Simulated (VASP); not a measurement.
# Cu3Sn: structure and properties in VASP, part 2 of 5

How well does AM05 reproduce what experiment finds for Cu3Sn? The cell is relaxed first, and properties follow on it. The start is a cell from a database of measured crystal structures.

VASP 6.6.1; AM05; plane waves and PAW (Cu, Sn_d).

Still holding for the runs below: The k-mesh is coarse for a metal.

So far. Step 2 (Full relaxation (AM05)): It ends with a largest force of 0.009 eV/Å and a pressure of -0.02 GPa. The volume lies -2.3 % from that of the database's start, which holds the thermal and zero-point expansion of its experiment. The relaxed cell has a, b, c = 4.266, 5.443, 4.728 Å (conventional setting).

**3. Second relaxation**

A relaxation keeps the plane waves of the cell it began with, so it is repeated from the new cell, on a basis made for it.

File INCAR:

```
SYSTEM = Cu3Sn
PREC = Accurate
ENCUT = 400
EDIFF = 1E-06
NELM = 100
ISMEAR = 1
SIGMA = 0.2
LREAL = .FALSE.
ALGO = Normal
GGA = AM
NBANDS = 58
LASPH = .TRUE.
LORBIT = 11
LWAVE = .FALSE.
LCHARG = .FALSE.
KPAR = 4
IBRION = 2
NSW = 60
ISIF = 3
EDIFFG = -0.01
```

File POSCAR:

```
Cu3Sn
1.0
    4.2659436407      0.0000000000      0.0000000000
    0.0000000000      5.4434882120      0.0000000000
    0.0000000000      0.0000000000      4.7280877705
Cu Sn
6 2
Direct
    0.5000000000      0.0000000000      0.3039339253
    0.0000000000      0.5000000000      0.6960660747
    0.0000000000      0.2484963417      0.1575205400
    0.0000000000      0.7515036583      0.1575205400
    0.5000000000      0.7484963417      0.8424794600
    0.5000000000      0.2515036583      0.8424794600
    0.0000000000      0.0000000000      0.6599827050
    0.5000000000      0.5000000000      0.3400172950
```

File KPOINTS:

```
Automatic mesh
0
Gamma
6 5 6
0 0 0
```

The projector-augmented-wave data sets are Cu and Sn_d (PBE family, release 64).

Run with:

```sh
> mpirun -np 4 vasp_std
```

Output:

```text
[banner, memory and clock lines left out]
running    4 mpi-ranks, on    1 nodes
 distrk:  each k-point on    1 cores,    4 groups
 distr:  one band on    1 cores,    1 groups

 POSCAR found type information on POSCAR CuSn
 POSCAR found :  2 types and       8 ions
 [... a notice as in an earlier step ...]

 LDA part: xc-table for (Slater+PW92), standard interpolation
 POSCAR, INCAR and KPOINTS ok, starting setup
 FFT: planning ... GRIDC
 FFT: planning ... GRID_SOFT
 FFT: planning ... GRID
 WAVECAR not read
 entering main loop
       N       E                     dE             d eps       ncg     rms          rms(c)
DAV:   1     0.909133097928E+03    0.90913E+03   -0.33951E+04  5616   0.245E+03
DAV:   2     0.119204723237E+03   -0.78993E+03   -0.76358E+03  5568   0.571E+02
DAV:   3    -0.315095402523E+02   -0.15071E+03   -0.14365E+03  5676   0.252E+02
DAV:   4    -0.390250293578E+02   -0.75155E+01   -0.74125E+01  6556   0.747E+01
DAV:   5    -0.392891839637E+02   -0.26415E+00   -0.26393E+00  8126   0.132E+01    0.213E+01
DAV:   6    -0.368332568271E+02    0.24559E+01   -0.81205E+01  6896   0.128E+02    0.131E+01
DAV:   7    -0.326215164012E+02    0.42117E+01   -0.18200E+01  6220   0.642E+01    0.246E+00
DAV:   8    -0.326769470726E+02   -0.55431E-01   -0.16986E+00  7974   0.134E+01    0.237E+00
DAV:   9    -0.325838971908E+02    0.93050E-01   -0.37612E-01  6382   0.961E+00    0.432E-01
DAV:  10    -0.325851897331E+02   -0.12925E-02   -0.43106E-02  7462   0.443E+00    0.293E-01
DAV:  11    -0.325850419174E+02    0.14782E-03   -0.50020E-03  7086   0.149E+00    0.230E-01
DAV:  12    -0.325842114684E+02    0.83045E-03   -0.18123E-03  9640   0.737E-01    0.576E-02
DAV:  13    -0.325841888702E+02    0.22598E-04   -0.64347E-04  7486   0.426E-01    0.807E-03
DAV:  14    -0.325841986983E+02   -0.98281E-05   -0.11357E-04  5690   0.118E-01    0.128E-02
DAV:  15    -0.325841961160E+02    0.25823E-05   -0.99379E-06  5708   0.932E-02    0.379E-03
DAV:  16    -0.325841962239E+02   -0.10797E-06   -0.36991E-06  4674   0.243E-02
   1 F= -.32584196E+02 E0= -.32585201E+02  d E =-.325842E+02
 curvature:   0.00 expect dE= 0.000E+00 dE for cont linesearch  0.000E+00
 trial: gam= 0.00000 g(F)=  0.203E-04 g(S)=  0.167E-04 ort = 0.000E+00 (trialstep = 0.100E+01)
 search vector abs. value=  0.369E-04
 reached required accuracy - stopping structural energy minimisation
```

Wall time 73 s (4 MPI ranks of Intel Xeon Platinum 8375C at 2.90GHz (Ice Lake), shared host); peak memory 1.1 GiB; 4.8 min of CPU time.

Parts of OUTCAR (step 3):

```text
  LATTYP: Found a simple orthorhombic cell.
 ALAT       =     4.2659436407
 B/A-ratio  =     1.1083333885
 C/A-ratio  =     1.2760337854

 Found     48 irreducible k-points:

   ENCUT  =  400.0 eV  29.40 Ry    5.42 a.u.   6.96  8.88  7.71*2*pi/ulx,y,z

   NELECT =      94.0000    total number of electrons

 E-fermi :   9.4944

 k-point     1 :       0.0000    0.0000    0.0000
  band No.  band energies     occupation
    ...
     42       7.1159      2.00000
     43       7.2018      2.00000
     44       7.4478      2.00000
     45       7.7290      2.00000
     46       8.3821      2.00000
     47      10.3411     -0.00000
     48      11.1381     -0.00000
     49      11.6531     -0.00000
     50      11.9316     -0.00000
     51      12.5258     -0.00000
    ...

 k-point     2 :       0.1667    0.0000    0.0000
  band No.  band energies     occupation
    ...
     42       7.1222      2.00000
     43       7.1704      2.00000
     44       7.3402      2.00000
     45       7.7915      2.00000
     46       8.3437      2.00000
     47      10.4534     -0.00000
     48      10.6604     -0.00000
     49      11.4303     -0.00000
     50      11.7906     -0.00000
     51      12.5759     -0.00000
    ...

  Total        0.0415765     -0.0305353     -0.0102072      0.0000000      0.0000000      0.0000000
  in kB        0.6067087     -0.4455891     -0.1489496      0.0000000      0.0000000      0.0000000
  external PRESSURE =       0.0040566 kB  Pullay stress =       0.0000000 kB

 POSITION                                       TOTAL-FORCE (eV/Angst)
 -----------------------------------------------------------------------------------
      2.13297      0.00000      1.43703        -0.000000      0.000000     -0.009514
      0.00000      2.72174      3.29106        -0.000000      0.000000      0.009514
      0.00000      1.35269      0.74477         0.000000     -0.002935     -0.007151
      0.00000      4.09080      0.74477         0.000000      0.002935     -0.007151
      2.13297      4.07443      3.98332        -0.000000     -0.002935      0.007151
      2.13297      1.36906      3.98332        -0.000000      0.002935      0.007151
      0.00000      0.00000      3.12046        -0.000000      0.000000     -0.000157
      2.13297      2.72174      1.60763        -0.000000      0.000000      0.000157
 -----------------------------------------------------------------------------------
    total drift:                                0.000000      0.000000      0.000000

  FREE ENERGIE OF THE ION-ELECTRON SYSTEM (eV)
  ---------------------------------------------------
  free  energy   TOTEN  =       -32.5841962239 eV

  energy  without entropy=      -32.5872107493  energy(sigma->0) =      -32.58520107

 total charge
# of ion       s       p       d       tot
------------------------------------------
    1        0.418   0.387   9.192   9.997
    2        0.418   0.387   9.192   9.997
    3        0.418   0.395   9.190  10.003
    4        0.418   0.395   9.190  10.003
    5        0.418   0.395   9.190  10.003
    6        0.418   0.395   9.190  10.003
    7        1.096   1.281  10.064  12.441
    8        1.096   1.281  10.064  12.441
--------------------------------------------------
tot          4.700   4.917  75.273  84.890

[... 7 parts as in an earlier step ...]

[... 6 further parts left out ...]
```

Little changed from the start: no atom moved by 0.005 Å and no cell edge by 0.1 %.

This step gave:

- free energy (TOTEN): -32.58 eV
- energy at zero smearing: -32.59 eV
- pressure: 4.06e-4 GPa
- SCF cycles over all ionic steps: 16

It ends with a largest force of 0.010 eV/Å and a pressure of 0.00 GPa. The volume moved by under 0.01 %: the run met its threshold at the first step.

**4. Density, ELF and potential (AM05)**

The relaxed cell gets a fresh self-consistent run, on a basis set for its own volume, to fix the density and to check the remaining stress.

Edit INCAR of step 3 so:

```diff
@@ -14,7 +14,5 @@
 LWAVE = .FALSE.
-LCHARG = .FALSE.
-KPAR = 4
-IBRION = 2
-NSW = 60
-ISIF = 3
-EDIFFG = -0.01
+LCHARG = .TRUE.
+ISIF = 2
+LELF = .TRUE.
+LVHAR = .TRUE.
```

POSCAR is that of step 3.

KPOINTS is that of step 3.

Run with:

```sh
> mpirun -np 4 vasp_std
```

Output:

```text
[banner, memory and clock lines left out]
running    4 mpi-ranks, on    1 nodes
 distrk:  each k-point on    4 cores,    1 groups
 distr:  one band on    1 cores,    4 groups

 POSCAR found type information on POSCAR CuSn
 POSCAR found :  2 types and       8 ions
 [... a notice as in an earlier step ...]

 LDA part: xc-table for (Slater+PW92), standard interpolation
|                                                                             |
|           W    W    AA    RRRRR   N    N  II  N    N   GGGG   !!!           |
|           W    W   A  A   R    R  NN   N  II  NN   N  G    G  !!!           |
|           W    W  A    A  R    R  N N  N  II  N N  N  G       !!!           |
|           W WW W  AAAAAA  RRRRR   N  N N  II  N  N N  G  GGG   !            |
|           WW  WW  A    A  R   R   N   NN  II  N   NN  G    G                |
|           W    W  A    A  R    R  N    N  II  N    N   GGGG   !!!           |
|                                                                             |
|     The number of bands has been changed from the values supplied in        |
|     The orbitals not found in the WAVECAR file will be initialized with     |
|     random numbers, which is usually adequate. For correlated               |
|     calculations, however, you should redo the groundstate calculation.     |
|     I found NBANDS = 58. Now, NBANDS = 60.                                  |
|                                                                             |

 POSCAR, INCAR and KPOINTS ok, starting setup
 FFT: planning ... GRIDC
 FFT: planning ... GRID_SOFT
 FFT: planning ... GRID
 WAVECAR not read
 entering main loop
       N       E                     dE             d eps       ncg     rms          rms(c)
DAV:   1     0.902623902534E+03    0.90262E+03   -0.33553E+04  5848   0.237E+03
DAV:   2     0.119767865887E+03   -0.78286E+03   -0.75253E+03  5760   0.548E+02
DAV:   3    -0.314506574556E+02   -0.15122E+03   -0.14341E+03  5828   0.244E+02
DAV:   4    -0.390238392019E+02   -0.75732E+01   -0.74810E+01  6712   0.726E+01
DAV:   5    -0.392902938044E+02   -0.26645E+00   -0.26630E+00  8608   0.128E+01    0.213E+01
DAV:   6    -0.368512755498E+02    0.24390E+01   -0.74333E+01  7304   0.123E+02    0.132E+01
DAV:   7    -0.326293235508E+02    0.42220E+01   -0.17203E+01  6504   0.622E+01    0.243E+00
DAV:   8    -0.326700978816E+02   -0.40774E-01   -0.14526E+00  8208   0.125E+01    0.227E+00
DAV:   9    -0.325837790487E+02    0.86319E-01   -0.34173E-01  6740   0.854E+00    0.266E-01
DAV:  10    -0.325853426128E+02   -0.15636E-02   -0.22752E-02  8252   0.230E+00    0.278E-01
DAV:  11    -0.325850049883E+02    0.33762E-03   -0.28136E-03  6808   0.139E+00    0.226E-01
DAV:  12    -0.325841887767E+02    0.81621E-03   -0.27310E-03  7636   0.817E-01    0.476E-02
DAV:  13    -0.325841908761E+02   -0.20994E-05   -0.57832E-04  7344   0.420E-01    0.987E-03
DAV:  14    -0.325841963929E+02   -0.55167E-05   -0.60203E-05  7048   0.730E-02    0.316E-03
DAV:  15    -0.325841962798E+02    0.11305E-06   -0.19099E-06  3832   0.157E-02
   1 F= -.32584196E+02 E0= -.32585201E+02  d E =0.301529E-02
```

It took 82 s on 4 MPI ranks; peak memory 0.67 GiB.

From OUTCAR (step 4):

```text
 Found     48 irreducible k-points:

   k-points           NKPTS =     48   k-points in BZ     NKDIM =     48   number of bands    NBANDS=     60

   NELECT =      94.0000    total number of electrons

 E-fermi :   9.4942

 k-point     1 :       0.0000    0.0000    0.0000
  band No.  band energies     occupation
    ...
     42       7.1154      2.00000
     43       7.2013      2.00000
     44       7.4474      2.00000
     45       7.7286      2.00000
     46       8.3818      2.00000
     47      10.3409     -0.00000
     48      11.1380     -0.00000
     49      11.6530     -0.00000
     50      11.9314     -0.00000
     51      12.5257     -0.00000
    ...

 k-point     2 :       0.1667    0.0000    0.0000
  band No.  band energies     occupation
    ...
     42       7.1217      2.00000
     43       7.1700      2.00000
     44       7.3399      2.00000
     45       7.7911      2.00000
     46       8.3434      2.00000
     47      10.4532     -0.00000
     48      10.6602     -0.00000
     49      11.4302     -0.00000
     50      11.7905     -0.00000
     51      12.5757     -0.00000
    ...

  Total        0.1461682      0.0748701      0.0944977      0.0000000      0.0000000      0.0000000
  in kB        2.1329736      1.0925490      1.3789676      0.0000000      0.0000000      0.0000000
  external PRESSURE =       1.5348300 kB  Pullay stress =       0.0000000 kB

 POSITION                                       TOTAL-FORCE (eV/Angst)
 -----------------------------------------------------------------------------------
      2.13297      0.00000      1.43703        -0.000000      0.000000     -0.009792
      0.00000      2.72174      3.29106        -0.000000      0.000000      0.009792
      0.00000      1.35269      0.74477        -0.000000     -0.002978     -0.007336
      0.00000      4.09080      0.74477         0.000000      0.002978     -0.007336
      2.13297      4.07443      3.98332         0.000000     -0.002978      0.007336
      2.13297      1.36906      3.98332         0.000000      0.002978      0.007336
      0.00000      0.00000      3.12046        -0.000000      0.000000     -0.000224
      2.13297      2.72174      1.60763        -0.000000      0.000000      0.000224
 -----------------------------------------------------------------------------------
    total drift:                                0.000000      0.000000      0.000000

  FREE ENERGIE OF THE ION-ELECTRON SYSTEM (eV)
  ---------------------------------------------------
  free  energy   TOTEN  =       -32.5841962798 eV

  energy  without entropy=      -32.5872115713  energy(sigma->0) =      -32.58520138

[... 9 parts as in an earlier step ...]

[... 5 further parts left out ...]
```

This step gave:

```yaml
scf_cycles: 15
bands: 60
pressure: 0.1535 GPa
```

Valence electrons inside each PAW sphere by angular momentum. Sphere charges, by row:

```tsv
atom	s (e)	p (e)	d (e)	tot (e)
Cu1	0.418	0.387	9.192	9.997
Cu2	0.418	0.387	9.192	9.997
Cu3	0.418	0.395	9.19	10
Cu4	0.418	0.395	9.19	10
Cu5	0.418	0.395	9.19	10
Cu6	0.418	0.395	9.19	10
Sn7	1.096	1.281	10.06	12.44
Sn8	1.096	1.281	10.06	12.44
```

Valence density in the bc plane at fractional x = 0.000, with atoms of Cu and Sn within 0.2 Å of it. It is the smooth field of the valence electrons, not physical close to the nuclei.

Ten even steps from '_' (0 e/Å³) to '@' (15 e/Å³), each cell a mean:
```
______________________________
______________________________
::..________..==--__________..
**--________--@@##..______..==
##--________::##++..______..++
--..__________....__________::
______________________________
______________________________
______________________________
____..====..________::==::____
____::%%%%::________++@@**..__
____::****..________--##==____
______....____________..______
```
Columns run along b (5.4 Å), rows up along c (4.7 Å). Atoms in or near the plane, at fractional coordinates: Cu at (0.50, 0.70), Cu at (0.25, 0.16), Cu at (0.75, 0.16), Sn at (0.00, 0.66).

ELF in the bc plane at fractional x = 0.000, with atoms of Cu and Sn within 0.2 Å of it. It is the smooth field of the valence electrons, not physical close to the nuclei.

Values, 13 rows by 15 columns, each cell a mean:
```
0.30 0.30 0.25 0.22 0.21 0.22 0.23 0.22 0.22 0.23 0.21 0.21 0.23 0.28 0.30
0.37 0.36 0.34 0.35 0.30 0.22 0.20 0.18 0.19 0.21 0.26 0.33 0.35 0.34 0.37
0.22 0.33 0.38 0.37 0.29 0.19 0.11 0.04 0.06 0.16 0.22 0.35 0.37 0.38 0.26
0.10 0.16 0.37 0.35 0.27 0.18 0.04 0.00 0.01 0.11 0.21 0.32 0.38 0.29 0.09
0.15 0.13 0.36 0.34 0.27 0.19 0.07 0.01 0.02 0.14 0.22 0.31 0.37 0.27 0.08
0.14 0.27 0.38 0.32 0.27 0.19 0.17 0.11 0.13 0.18 0.22 0.30 0.34 0.36 0.19
0.39 0.39 0.33 0.30 0.25 0.21 0.18 0.18 0.18 0.19 0.23 0.28 0.31 0.36 0.40
0.37 0.34 0.28 0.23 0.20 0.21 0.24 0.25 0.25 0.23 0.20 0.21 0.25 0.31 0.36
0.36 0.26 0.20 0.18 0.17 0.18 0.20 0.27 0.25 0.19 0.18 0.17 0.19 0.22 0.31
0.27 0.19 0.13 0.05 0.05 0.13 0.18 0.25 0.21 0.17 0.08 0.04 0.08 0.17 0.22
0.23 0.19 0.07 0.01 0.01 0.07 0.19 0.22 0.20 0.15 0.02 0.01 0.02 0.14 0.20
0.23 0.20 0.10 0.02 0.02 0.10 0.19 0.23 0.20 0.17 0.05 0.01 0.04 0.17 0.20
0.27 0.22 0.19 0.13 0.13 0.19 0.21 0.26 0.24 0.20 0.16 0.12 0.16 0.21 0.24
```
Columns run along b (5.4 Å), rows up along c (4.7 Å). Atoms in or near the plane, at fractional coordinates: Cu at (0.50, 0.70), Cu at (0.25, 0.16), Cu at (0.75, 0.16), Sn at (0.00, 0.66).

Electrostatic potential energy in the bc plane at fractional x = 0.000, with atoms of Cu and Sn within 0.2 Å of it. With pseudopotentials it is smooth inside the atoms' cores, unlike the true potential.

Ten even steps from '_' (-87 eV) to '@' (1 eV), each cell a mean:
```
@@@@@@@@@@@@@@@@@@@@@@@@@@@@@@
##%%@@@@@@@@%%##%%@@@@@@@@@@##
::==##@@@@%%**++++##@@@@@@**::
__..++@@@@##++====**@@@@%%--__
____++@@@@%%++====**@@@@##::__
__--##@@@@@@##****%%@@@@%%++..
**##@@@@@@@@@@@@@@@@@@@@@@%%**
@@@@@@@@@@@@@@@@@@@@@@@@@@@@@@
@@@@%%####%%@@@@@@@@%%##%%@@@@
@@@@**++++**@@@@@@%%**++++##@@
@@%%++====++%%@@@@##======##@@
@@%%**====**%%@@@@##++==++##@@
@@@@%%****%%@@@@@@@@##**##%%@@
```
Columns run along b (5.4 Å; values clipped at the 3rd and 97th percentile), rows up along c (4.7 Å). Atoms in or near the plane, at fractional coordinates: Cu at (0.50, 0.70), Cu at (0.25, 0.16), Cu at (0.75, 0.16), Sn at (0.00, 0.66).

In this run the pressure is 0.15 GPa, small enough to go on.

(Continued in part 3 of 5.)

[Lines on the potential files, build, host, timing and source positions are cut from VASP's logs without a mark.]

[Logs are printed without paths, hosts, clocks, repeated set-up lines and the standing remarks that a program may print on its own settings, such as how far it seeks lower states.]

[Hosts, paths, dates, database ids (printed as entryN), source tags and the programs' standing remarks are cut or masked in the printed files.]

[A measured line is paired with the nearest computed mode of its activity, which favours agreement.]

[In band tables of VASP the shares of atoms and orbitals are scaled to a sum of 1 inside the atoms' spheres.]
